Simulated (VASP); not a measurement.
Here is the system:

```yaml
crystal:
  lattice:
    - [-3.35162, 4.74261, 2.94698]
    - [3.35162, -4.74261, 2.94698]
    - [3.35162, 4.74261, -2.94698]
  atoms:
    - { symbol: Si, position: [0.74829, 0.74128, 0.99481] }
    - { symbol: Si, position: [0.24920, 0.24592, 0.00306] }
    - { symbol: Se, position: [0.38957, 0.70718, 0.07652] }
    - { symbol: Se, position: [0.63311, 0.32090, 0.93894] }
    - { symbol: Se, position: [0.11689, 0.17514, 0.30771] }
    - { symbol: Se, position: [0.86294, 0.80958, 0.67896] }
```

Calculation: PBE GGA, VASP's PBE PAW potentials (set 64) (plane waves; VASP). Numerical set-up: 300 eV cut-off, 3×3×3 Γ-centred mesh, Gaussian smearing of 0.010 eV, potentials Si Se.

Problem. Give the stress tensor in GPa (positive for a compressed cell).

Solution. 
```
 1.85  -0.25   0.05
-0.25   1.85  -0.19
 0.05  -0.19   2.13
```
The pressure is its mean diagonal, 1.94 GPa.

The structure comes from a computed database's SiSe2 entry; how it stands against other phases isn't given here. The cell was not relaxed at this level, atoms are displaced from their ideal sites. The k-mesh is coarse (spacing up to 0.47 per Å, 2π included), so the numbers may not be converged in it.
